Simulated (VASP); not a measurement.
# K8Mg8F23 (a cell with a defect) in VASP: relaxation of the atoms with PBEsol

Aim: the relaxation of the atoms of K8Mg8F23 (a cell with a defect) with PBEsol.

All numbers are computed with VASP 6.6.1; they aren't measurements. Logs are shortened: lines on timing, memory, paths and dates and some standing lists are left out, and cuts for length are marked.

## (1) The cell of the first run

The cell holds a defect, 39 atoms: a = 7.983 Å, b = 7.983 Å, c = 7.983 Å, α = 90.00°, β = 90.00°, γ = 90.00°.

## (2) Relaxation of the atoms, PBEsol

INCAR reads:

```
SYSTEM = K8Mg8F23
  ALGO = Normal
  EDIFF = 1E-7
  EDIFFG = -0.03
  ENCUT = 520
  GGA = PS
  IBRION = 2
  ISIF = 2
  ISMEAR = -1
  ISYM = 0
  LASPH = .True.
  LCHARG = .False.
  LREAL = Auto
  LWAVE = .False.
  NCORE = 4
  NELECT = 248.0
  NELM = 60
  NSW = 100
  PREC = Accurate
  SIGMA = 0.05
```

KPOINTS reads:

```
Automatic mesh
0
Gamma
  1 1 1
  0.25 0.25 0.25
```

POSCAR reads:

```
K8Mg8F23
1.0
    7.9825440000      0.0000000000      0.0000000000
    0.0000000000      7.9825440000      0.0000000000
    0.0000000000      0.0000000000      7.9825440000
K Mg F
8 8 23
Direct
    0.9988010000      0.0006540000      0.9985150000
    0.0037760000      0.9991760000      0.5007290000
    0.9993520000      0.4987670000      0.0039200000
    0.0003990000      0.5000910000      0.4982180000
    0.5046100000      0.0000940000      0.0011340000
    0.5032150000      0.9977130000      0.4996270000
    0.5000050000      0.4997260000      0.0011990000
    0.4972070000      0.4995620000      0.4970640000
    0.2528400000      0.2478760000      0.2478980000
    0.2496580000      0.2520500000      0.7498100000
    0.2540900000      0.7562620000      0.2494640000
    0.2481540000      0.7497200000      0.7494500000
    0.7487410000      0.2476420000      0.2511930000
    0.7480350000      0.2482890000      0.7463910000
    0.7496790000      0.7460920000      0.2516220000
    0.7518080000      0.7512600000      0.7492340000
    0.2532930000      0.2494670000      0.9966940000
    0.2493080000      0.7515330000      0.0029380000
    0.2523580000      0.7505140000      0.4974370000
    0.7480850000      0.2523800000      0.0006160000
    0.7511860000      0.2475430000      0.5040170000
    0.7487310000      0.7509890000      0.0025650000
    0.7492870000      0.7534190000      0.5049690000
    0.0031920000      0.2514880000      0.2515950000
    0.9988690000      0.2505610000      0.7504820000
    0.9956040000      0.7437690000      0.2491850000
    0.9988330000      0.7504590000      0.7488530000
    0.5011980000      0.2509510000      0.2536710000
    0.5050370000      0.2489470000      0.7505840000
    0.4975870000      0.7482010000      0.2501120000
    0.4963260000      0.7465590000      0.7504230000
    0.2514540000      0.9966930000      0.2539510000
    0.2501700000      0.9983570000      0.7508650000
    0.2481270000      0.5003690000      0.2486620000
    0.2571470000      0.4974410000      0.7530500000
    0.7503830000      0.0004180000      0.2523920000
    0.7440950000      0.9966600000      0.7476610000
    0.7480860000      0.4961320000      0.2526240000
    0.7515060000      0.4992710000      0.7519430000
```

Potentials or basis: VASP PAW PBE potentials, release 64 (K_sv, Mg, F).

Command:

```console
$ cat potpaw_PBE.64/K_sv/POTCAR potpaw_PBE.64/Mg/POTCAR potpaw_PBE.64/F/POTCAR > POTCAR
$ mpirun -np 4 vasp_std > vasp.out
```

OUTCAR:

```text
SYSTEM = K8Mg8F23
   EDIFF = 1E-7
   EDIFFG = -0.03
   ENCUT = 520
   GGA = PS
   IBRION = 2
   ISIF = 2
   ISMEAR = -1
   ISYM = 0
   LASPH = .True.
   LREAL = Auto
   NELECT = 248.0
   NELM = 60
   NSW = 100
   PREC = Accurate

 ion  position               nearest neighbor table
   1  0.999  0.001  0.999-  25 2.81  33 2.82  18 2.82  22 2.82  27 2.82  36 2.84  20 2.84  17 2.84
                            24 2.84  37 2.85  16 3.44  12 3.45  13 3.46  14 3.46   9 3.46  11 3.46
   2  0.004  0.999  0.501-  32 2.79  33 2.80  27 2.80  19 2.81  23 2.82  21 2.83  25 2.83  24 2.83
                            36 2.83  12 3.42  11 3.43  10 3.45  16 3.45   9 3.46  14 3.46  13 3.47
   3  0.999  0.499  0.004-  26 2.77  34 2.79  24 2.79  20 2.81  39 2.82  38 2.82  25 2.83  18 2.84
                            22 2.84  17 2.84  15 3.43   9 3.45  13 3.45  10 3.46  12 3.48  16 3.48
   4  0.000  0.500  0.498-  26 2.78  24 2.80  34 2.81  38 2.81  27 2.83  25 2.83  21 2.83  19 2.84
                            39 2.84  23 2.85  15 3.43  12 3.45  10 3.45  16 3.46  13 3.46  14 3.47
   5  0.505  0.000  0.001-  37 2.78  22 2.78  20 2.80  36 2.81  29 2.82  17 2.83  30 2.83  28 2.84
                            18 2.84  31 2.85  33 2.85  32 2.86  13 3.42  11 3.42   9 3.44  14 3.44
   6  0.503  0.998  0.500-  37 2.76  23 2.77  36 2.79  32 2.81  21 2.81  19 2.81  30 2.82  28 2.82
                            31 2.83  29 2.83  33 2.85  11 3.41  14 3.42  13 3.43  16 3.43  15 3.44
   7  0.500  0.500  0.001-  35 2.77  20 2.80  17 2.81  30 2.81  31 2.81  34 2.82  38 2.82  22 2.82
                            39 2.83  28 2.83  29 2.83  18 2.84   9 3.44  15 3.44  10 3.45  13 3.46
   8  0.497  0.500  0.497-  28 2.78  38 2.80  30 2.80  19 2.80  35 2.80  34 2.81  31 2.82  29 2.85
                            23 2.86  21 2.86  15 3.43   9 3.43  11 3.45  10 3.45  13 3.45  14 3.46
   9  0.253  0.248  0.248-  28 1.98  24 1.99  17 2.01  32 2.01  34 2.02   8 3.43   7 3.44   5 3.44
                             3 3.45   2 3.46   1 3.46   6 3.47   4 3.48
  10  0.250  0.252  0.750-  35 1.96  17 1.97  25 2.00  33 2.03  29 2.04   8 3.45   2 3.45   4 3.45
                             7 3.45   1 3.46   3 3.46   6 3.49   5 3.49
  11  0.254  0.756  0.249-  32 1.92  30 1.94  18 1.97  19 1.98  34 2.04  26 2.07   6 3.41   5 3.42
                             2 3.43   8 3.45   1 3.46   7 3.46   3 3.49   4 3.50
  12  0.248  0.750  0.749-  31 1.98  33 1.98  27 1.99  19 2.01  35 2.02  18 2.02   2 3.42   4 3.45
                             1 3.45   8 3.46   6 3.47   7 3.47   3 3.48   5 3.50
  13  0.749  0.248  0.251-  36 1.97  28 1.98  38 1.98  20 2.00  21 2.02  24 2.03   5 3.42   6 3.43
                             3 3.45   8 3.45   1 3.46   7 3.46   4 3.46   2 3.47
  14  0.748  0.248  0.746-  21 1.93  29 1.94  25 2.00  39 2.00  37 2.01  20 2.03   6 3.42   5 3.44
                             1 3.46   2 3.46   8 3.46   4 3.47   7 3.48   3 3.50
  15  0.750  0.746  0.252-  26 1.96  22 1.99  38 2.00  30 2.01  23 2.02  36 2.03   4 3.43   8 3.43
                             3 3.43   6 3.44   7 3.44   5 3.45   2 3.49   1 3.49
  16  0.752  0.751  0.749-  23 1.95  37 1.96  27 1.97  39 2.01  22 2.02  31 2.04   6 3.43   1 3.44
                             5 3.45   2 3.45   4 3.46   3 3.48   7 3.48   8 3.50
  17  0.253  0.249  0.997-  10 1.97   9 2.01   7 2.81   5 2.83   1 2.84   3 2.84
  18  0.249  0.752  0.003-  11 1.97  12 2.02   1 2.82   7 2.84   3 2.84   5 2.84
  19  0.252  0.751  0.497-  11 1.98  12 2.01   8 2.80   2 2.81   6 2.81   4 2.84
  20  0.748  0.252  0.001-  13 2.00  14 2.03   7 2.80   5 2.80   3 2.81   1 2.84
  21  0.751  0.248  0.504-  14 1.93  13 2.02   6 2.81   2 2.83   4 2.83   8 2.86
  22  0.749  0.751  0.003-  15 1.99  16 2.02   5 2.78   1 2.82   7 2.82   3 2.84
  23  0.749  0.753  0.505-  16 1.95  15 2.02   6 2.77   2 2.82   4 2.85   8 2.86
  24  0.003  0.251  0.252-   9 1.99  13 2.03   3 2.79   4 2.80   2 2.83   1 2.84
  25  0.999  0.251  0.750-  10 2.00  14 2.00   1 2.81   2 2.83   3 2.83   4 2.83
  26  0.996  0.744  0.249-  15 1.96  11 2.07   3 2.77   4 2.78
  27  0.999  0.750  0.749-  16 1.97  12 1.99   2 2.80   1 2.82   4 2.83
  28  0.501  0.251  0.254-  13 1.98   9 1.98   8 2.78   6 2.82   7 2.83   5 2.84
  29  0.505  0.249  0.751-  14 1.94  10 2.04   5 2.82   7 2.83   6 2.83   8 2.85
  30  0.498  0.748  0.250-  11 1.94  15 2.01   8 2.80   7 2.81   6 2.82   5 2.83
  31  0.496  0.747  0.750-  12 1.98  16 2.04   7 2.81   8 2.82   6 2.83   5 2.85
  32  0.251  0.997  0.254-  11 1.92   9 2.01   2 2.79   6 2.81   5 2.86
  33  0.250  0.998  0.751-  12 1.98  10 2.03   2 2.80   1 2.82   6 2.85   5 2.85
  34  0.248  0.500  0.249-   9 2.02  11 2.04   3 2.79   4 2.81   8 2.81   7 2.82
  35  0.257  0.497  0.753-  10 1.96  12 2.02   7 2.77   8 2.80
  36  0.750  0.000  0.252-  13 1.97  15 2.03   6 2.79   5 2.81   2 2.83   1 2.84
  37  0.744  0.997  0.748-  16 1.96  14 2.01   6 2.76   5 2.78   1 2.85
  38  0.748  0.496  0.253-  13 1.98  15 2.00   8 2.80   4 2.81   7 2.82   3 2.82
  39  0.752  0.499  0.752-  14 2.00  16 2.01   3 2.82   7 2.83   4 2.84

IMPORTANT INFORMATION: All symmetrisations will be switched off!
NOSYMM: (Re-)initialisation of all symmetry stuff for point group C_1.

----------------------------------------------------------------------------------------

                                     Primitive cell

  volume of cell :     508.6558

  direct lattice vectors                    reciprocal lattice vectors
     7.982544000  0.000000000  0.000000000     0.125273346  0.000000000  0.000000000
[... 128 lines left out ...]
   NGXF,Y,Z  is equivalent  to a cutoff of  24.99, 24.99, 24.99 a.u.
 SYSTEM =  K8Mg8F23
   PREC   = accura    normal or accurate (medium, high low for compatibility)
   ISTART =      0    job   : 0-new  1-cont  2-samecut
   ICHARG =      2    charge: 1-file 2-atom 10-const
   ISPIN  =      1    spin polarized calculation?
   LNONCOLLINEAR =      F non collinear calculations
   LSORBIT =      F    spin-orbit coupling
   LASPH  =      T    aspherical Exc in radial PAW
   ENCUT  =  520.0 eV  38.22 Ry    6.18 a.u.  14.84 14.84 14.84*2*pi/ulx,y,z
   NELM   =     60;   NELMIN=  2; NELMDL= -5     # of ELM steps
   EDIFF  = 0.1E-06   stopping-criterion for ELM
   LREAL  =      T    real-space projection
   EDIFFG = -.3E-01   stopping-criterion for IOM
   NSW    =    100    number of steps for IOM
   IBRION =      2    ionic relax: 0-MD 1-quasi-New 2-CG
   NFREE  =      1    steps in history (QN), initial steepest desc. (CG)
   ISIF   =      2    stress and relaxation
   ISYM   =      0    0-nonsym 1-usesym 2-fastsym
   POTIM  = 0.5000    time-step for ionic-motion
   TEBEG  =    0.0;   TEEND  =   0.0 temperature during run
   PSTRESS=    0.0 pullay stress
   NELECT =     248.0000    total number of electrons
   NUPDOWN=      -1.0000    fix difference up-down
   EMIN   =  10.00;   EMAX   =-10.00  energy-range for DOS
   EFERMI =   0.00;   METHOD = LEGACY
   ISMEAR =    -1;   SIGMA  =   0.05  broadening in eV -4-tet -1-fermi 0-gaus
   EFERMI_NEDOS =   21; number of points for ismear=-14 and -15
   IALGO  =     38    algorithm
   IMIX   =      4    mixing-type and parameters
     AMIX     =   0.40;   BMIX     =  1.00
     AMIX_MAG =   1.60;   BMIX_MAG =  1.00
  volume/ion in A,a.u.               =      13.04        88.01
  Fermi-wavevector in a.u.,A,eV,Ry     =   1.288499  2.434910 22.588794  1.660230
  Thomas-Fermi vector in A             =   2.420449
   LORBIT       =      0    0 simple, 1 ext, 2 COOP (PROOUT), +10 PAW based schemes
   GGA     = PS    functional components
   LHFCALC =     F    Hartree Fock is set to
   AEXX    =    0.0000 exact exchange contribution
   IVDW    =     0    specifies the selected vdW correction
   LEPSILON=     F    determine dielectric tensor
   LRPA    =     F    only Hartree local field effects (RPA)
 conjugate gradient relaxation of ions
 non-spin polarized calculation
  energy-cutoff  :      520.00
  volume of cell :      508.66
 maximum number of plane-waves:     13679
   NGX = 29   NGY = 29   NGZ = 29

--------------------------------------- Ionic step        1  -------------------------------------------

 number of electron     247.9999925 magnetization

 Free energy of the ion-electron system (eV)
  ---------------------------------------------------
  ext. energy  EPLUGINS =         0.00000000
  ---------------------------------------------------
  free energy    TOTEN  =      -196.12555275 eV

  energy without entropy =     -196.12555275  energy(sigma->0) =     -196.12555275

------------------------ aborting loop because EDIFF is reached ----------------------------------------

  FORCE on cell =-STRESS in cart. coord.  units (eV):
  Direction    XX          YY          ZZ          XY          YZ          ZX
  --------------------------------------------------------------------------------------
  -------------------------------------------------------------------------------------
  Total       -7.7839897     -7.7696889     -6.2452572     -0.0622957      0.1132158     -0.0837040
  in kB      -24.5182163    -24.4731712    -19.6714761     -0.1962205      0.3566100     -0.2636531
  external PRESSURE =     -22.8876212 kB  Pullay stress =       0.0000000 kB
[... 200 lines left out ...]
  FREE ENERGIE OF THE ION-ELECTRON SYSTEM (eV)
  ---------------------------------------------------
  free  energy   TOTEN  =      -197.0612837472 eV

  energy  without entropy=     -197.0612837471  energy(sigma->0) =     -197.06128375

[... ionic steps 4 to 9 ...]

--------------------------------------- Ionic step       10  -------------------------------------------

 number of electron     247.9999731 magnetization

------------------------ aborting loop because EDIFF is reached ----------------------------------------
[... 141 lines left out ...]
--------------------------------------- Ionic step       12  -------------------------------------------

 number of electron     247.9999722 magnetization

 Free energy of the ion-electron system (eV)
  ---------------------------------------------------
  ext. energy  EPLUGINS =         0.00000000
  ---------------------------------------------------
  free energy    TOTEN  =      -197.23713411 eV

  energy without entropy =     -197.23713411  energy(sigma->0) =     -197.23713411

 E-fermi :  -0.5735     XC(G=0):  -9.7458

 val. band max:       -1.8331032628   @ k =  -0.2500   0.2500   0.2500
 cond. band min:       4.7639672769   @ k =   0.2500  -0.2500   0.2500
 fundamental gap:      6.5970705398
 Fermi energy:        -0.5735133278

 k-point     1 :       0.2500    0.2500    0.2500
  band No.  band energies     occupation
      1     -27.2278      2.00000
      2     -27.2100      2.00000
      3     -27.2097      2.00000
      4     -27.1960      2.00000
      5     -27.0882      2.00000
      6     -27.0680      2.00000
[... 545 lines left out ...]
    135       8.7048      0.00000
    136       8.9050      0.00000
 [bands above 136 left out]

------------------------ aborting loop because EDIFF is reached ----------------------------------------

  FORCE on cell =-STRESS in cart. coord.  units (eV):
  Direction    XX          YY          ZZ          XY          YZ          ZX
  --------------------------------------------------------------------------------------
  -------------------------------------------------------------------------------------
  Total       -7.5546079     -7.5306065     -3.6876042     -0.0140405     -0.0009517      0.0005324
  in kB      -23.7957034    -23.7201031    -11.6153130     -0.0442251     -0.0029977      0.0016769
  external PRESSURE =     -19.7103732 kB  Pullay stress =       0.0000000 kB
[... 54 lines left out ...]
  FREE ENERGIE OF THE ION-ELECTRON SYSTEM (eV)
  ---------------------------------------------------
  free  energy   TOTEN  =      -197.2371341082 eV

  energy  without entropy=     -197.2371341081  energy(sigma->0) =     -197.23713411

 reached required accuracy - stopping structural energy minimisation
```

Wall time 16 min (4 MPI ranks of Intel Xeon Platinum 8488C (Sapphire Rapids), shared host); peak memory 0.25 GiB.

What came out:

```yaml
Free_energy: -197.2371 eV
Energy_gained_by_relaxing: 28.5 meV/atom
Ionic_steps: 12
Largest_force_after_relaxing: 0.022 eV/Å
```

Forces in eV/Å, atoms in the order of the input:
```
K    0.003  0.000  0.006
K    0.007  0.008  0.000
K    0.004 -0.002 -0.002
K    0.008 -0.011 -0.002
K   -0.006  0.006  0.001
K   -0.006  0.009 -0.001
K    0.000 -0.006  0.002
K    0.000 -0.012  0.001
Mg  -0.002  0.001  0.007
Mg   0.003 -0.002  0.005
Mg   0.003  0.009  0.002
Mg   0.000  0.009 -0.001
Mg  -0.003  0.004 -0.002
Mg  -0.016  0.002 -0.001
Mg   0.003  0.000 -0.012
Mg   0.005  0.001  0.011
F   -0.007  0.003 -0.012
F    0.007 -0.011 -0.005
F    0.002 -0.003  0.012
F   -0.003 -0.004  0.002
F   -0.005  0.003 -0.004
F   -0.001  0.002  0.004
F    0.002 -0.002  0.000
F   -0.003  0.001  0.009
F    0.011  0.000 -0.003
F    0.020  0.001 -0.007
F   -0.004 -0.003  0.003
F    0.007  0.003  0.001
F   -0.003  0.001  0.001
F   -0.021 -0.001 -0.003
F    0.004  0.002  0.002
F   -0.001 -0.001  0.002
F   -0.004 -0.007 -0.007
F    0.000 -0.003  0.011
F    0.001 -0.001 -0.005
F   -0.005 -0.003 -0.010
F   -0.002  0.017  0.002
F    0.001  0.004 -0.007
F   -0.001 -0.013  0.000
```

Step by step:
| step | energy change (eV) | largest force (eV/Å) | pressure (GPa) |
| --- | --- | --- | --- |
| 1 | 0.0000 | 2.4197 | -2.29 |
| 2 | -0.8475 | 0.6579 | -2.04 |
| 3 | -0.9357 | 0.4407 | -1.79 |
| 4 | -1.0037 | 0.2417 | -1.82 |
| 5 | -1.0500 | 0.3099 | -1.81 |
| 6 | -1.0960 | 0.1393 | -1.89 |
| 7 | -1.1022 | 0.2194 | -1.92 |
| 8 | -1.1064 | 0.2567 | -1.95 |
| 9 | -1.1068 | 0.1502 | -1.95 |
| 10 | -1.1102 | 0.0467 | -1.97 |
| 11 | -1.1102 | 0.0590 | -1.97 |
| 12 | -1.1116 | 0.0216 | -1.97 |

Final structure:
```yaml
crystal:
  lattice:
    - [7.98254, 0.00000, 0.00000]
    - [0.00000, 7.98254, 0.00000]
    - [0.00000, 0.00000, 7.98254]
  atoms:
    - { symbol: K, position: [0.99433, 0.99381, 0.00020] }
    - { symbol: K, position: [0.99045, 0.98936, 0.50057] }
    - { symbol: K, position: [0.99424, 0.50524, 0.00079] }
    - { symbol: K, position: [0.99016, 0.50945, 0.50066] }
    - { symbol: K, position: [0.50618, 0.99372, 0.00054] }
    - { symbol: K, position: [0.51023, 0.98945, 0.50061] }
    - { symbol: K, position: [0.50594, 0.50545, 0.00042] }
    - { symbol: K, position: [0.50982, 0.50947, 0.50046] }
    - { symbol: Mg, position: [0.25044, 0.24933, 0.23433] }
    - { symbol: Mg, position: [0.25047, 0.24944, 0.76659] }
    - { symbol: Mg, position: [0.25005, 0.74946, 0.25302] }
    - { symbol: Mg, position: [0.25009, 0.74945, 0.74774] }
    - { symbol: Mg, position: [0.75037, 0.24930, 0.25348] }
    - { symbol: Mg, position: [0.75058, 0.24937, 0.74796] }
    - { symbol: Mg, position: [0.75009, 0.74936, 0.24939] }
    - { symbol: Mg, position: [0.75007, 0.74933, 0.75174] }
    - { symbol: F, position: [0.25169, 0.24857, 0.00052] }
    - { symbol: F, position: [0.24967, 0.75067, 0.00050] }
    - { symbol: F, position: [0.25014, 0.74883, 0.50025] }
    - { symbol: F, position: [0.74998, 0.24963, 0.00067] }
    - { symbol: F, position: [0.75134, 0.24901, 0.50077] }
    - { symbol: F, position: [0.75027, 0.74903, 0.00051] }
    - { symbol: F, position: [0.74990, 0.74946, 0.50061] }
    - { symbol: F, position: [0.00730, 0.24972, 0.26535] }
    - { symbol: F, position: [0.00713, 0.24936, 0.73578] }
    - { symbol: F, position: [0.00046, 0.74903, 0.24930] }
    - { symbol: F, position: [0.00085, 0.74961, 0.75171] }
    - { symbol: F, position: [0.49333, 0.24913, 0.26715] }
    - { symbol: F, position: [0.49360, 0.24965, 0.73419] }
    - { symbol: F, position: [0.49973, 0.74967, 0.24874] }
    - { symbol: F, position: [0.49934, 0.74922, 0.75201] }
    - { symbol: F, position: [0.25001, 0.00630, 0.26662] }
    - { symbol: F, position: [0.25047, 0.00649, 0.73426] }
    - { symbol: F, position: [0.25040, 0.49273, 0.26483] }
    - { symbol: F, position: [0.25005, 0.49263, 0.73557] }
    - { symbol: F, position: [0.75064, 0.00005, 0.24914] }
    - { symbol: F, position: [0.75018, 0.99979, 0.75222] }
    - { symbol: F, position: [0.74984, 0.49858, 0.24956] }
    - { symbol: F, position: [0.75040, 0.49891, 0.75195] }
```

Caveat: the k points lie up to 0.79 Å⁻¹ apart; the cell carries a net charge on a neutralising background, which shifts energy and pressure; the cell is charged against a uniform background, so pressure and absolute levels hang on convention; the PAW data sets were made with another functional, which shifts forces and pressure a little.
